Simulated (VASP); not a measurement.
These are PBE GGA with D3 dispersion (Becke-Johnson damping), VASP's PBE PAW potentials (set 64) (plane waves; VASP 6.6.1) values and carry that method's errors.

The input files of a VASP run:

File KPOINTS:
```
k-points along high-symmetry lines
10
Line-mode
Reciprocal
  0.000000   0.000000   0.000000 ! GAMMA
  0.500000  -0.000000   0.000000 ! M

  0.500000  -0.000000   0.000000 ! M
  0.333333   0.333333   0.000000 ! K

  0.333333   0.333333   0.000000 ! K
  0.000000   0.000000   0.000000 ! GAMMA

  0.000000   0.000000   0.000000 ! GAMMA
  0.000000   0.000000   0.500000 ! A

  0.000000   0.000000   0.500000 ! A
  0.500000  -0.000000   0.500000 ! L

  0.500000  -0.000000   0.500000 ! L
  0.333333   0.333333   0.500000 ! H

  0.333333   0.333333   0.500000 ! H
  0.000000   0.000000   0.500000 ! A

  0.500000  -0.000000   0.500000 ! L
  0.500000  -0.000000   0.000000 ! M

  0.333333   0.333333   0.500000 ! H
  0.333333   0.333333   0.000000 ! K
```

**POSCAR**
```
SnS2
11.6074920
  0.1580413924  -0.2737357454   0.0000000000
  0.1580413924   0.2737357454   0.0000000000
  0.0000000000   0.0000000000   0.4999999953
Sn S
1 2
direct
  0.0000000000   0.0000000000   0.0000000000
  0.3333330000   0.6666670000   0.2543552760
  0.6666670000   0.3333330000   0.7456447240
```

### INCAR
```
! general
SYSTEM  = SnS2
PREC    = Accurate
ENCUT   = 520
LREAL   = .False.
LASPH   = .True.
ICHARG  = 11

! electronic loop
EDIFF   = 1E-7
NELM    = 100
ALGO    = Normal
LMAXMIX = 4

! smearing
ISMEAR  = 0
SIGMA   = 0.05

! functional
GGA     = PE
IVDW    = 12

! output
LWAVE   = .False.
LCHARG  = .False.
LORBIT  = 11
```

POTCAR, in this order: Sn_d S (PBE.64 set). Program: vasp_std. Read from the step before: CHGCAR.

What VASP printed:

File OSZICAR:
```
       N       E                     dE             d eps       ncg     rms          rms(c)
DAV:   1     0.202180046569E+03    0.20218E+03   -0.12928E+04  3101   0.185E+03
DAV:   2     0.958362636662E+01   -0.19260E+03   -0.18895E+03  3442   0.419E+02
DAV:   3    -0.114890948773E+02   -0.21073E+02   -0.19995E+02  3878   0.123E+02
DAV:   4    -0.121880461531E+02   -0.69895E+00   -0.69766E+00  3738   0.232E+01
DAV:   5    -0.122078020265E+02   -0.19756E-01   -0.19748E-01  4715   0.396E+00
DAV:   6    -0.122080437701E+02   -0.24174E-03   -0.24174E-03  4003   0.362E-01
DAV:   7    -0.122080508388E+02   -0.70687E-05   -0.70687E-05  4833   0.600E-02
DAV:   8    -0.122080508959E+02   -0.57027E-07   -0.57025E-07  4093   0.537E-03
   1 F= -.13193182E+02 E0= -.13193182E+02  d E =-.160346E-15
```

OUTCAR:
```
 val. band max:        4.8526416106   @ k =   0.0370   0.0370   0.0000

 cond. band min:       6.1430855781   @ k =   0.5000   0.0000   0.3333



 k-point     1 :       0.0000    0.0000    0.0000
  band No.  band energies     occupation
      1     -16.1867      2.00000
      2     -16.1867      2.00000
      3     -16.1480      2.00000
      4     -16.1216      2.00000
      5     -16.1216      2.00000
      6      -8.9755      2.00000
      7      -6.9196      2.00000
      8      -0.9368      2.00000
      9       4.1091      2.00000
     10       4.1091      2.00000
     11       4.3479      2.00000
     12       4.3479      2.00000
     13       4.8426      2.00000
     14       6.5786      0.00000
     15       8.3629      0.00000
     16      10.1585      0.00000
     17      10.1586      0.00000

 k-point     2 :       0.0556    0.0000    0.0000
  band No.  band energies     occupation
      1     -16.1885      2.00000
      2     -16.1849      2.00000
      3     -16.1467      2.00000
      4     -16.1229      2.00000
      5     -16.1215      2.00000
      6      -8.9415      2.00000
      7      -6.8962      2.00000
      8      -0.9249      2.00000
      9       3.7242      2.00000
     10       3.9391      2.00000
     11       4.2493      2.00000
     12       4.4543      2.00000
     13       4.8501      2.00000
     14       6.8175      0.00000
     15       8.5566      0.00000
     16      10.0467      0.00000
     17      10.2228      0.00000

 k-point     3 :       0.1111    0.0000    0.0000
  band No.  band energies     occupation
      1     -16.1939      2.00000
      2     -16.1798      2.00000
      3     -16.1428      2.00000
      4     -16.1262      2.00000
      5     -16.1211      2.00000
      6      -8.8401      2.00000
      7      -6.8288      2.00000
      8      -0.8962      2.00000
      9       3.0076      2.00000
     10       3.6505      2.00000
     11       3.8673      2.00000
     12       4.5643      2.00000
...
```

The density is held fixed in this step, so its total energy and stress have no physical meaning. Unless said otherwise, spin-orbit coupling is left out, though it shifts the bands of the heavy elements here.

The compound is SnS2 in the 1T layered structure. It was relaxed first.
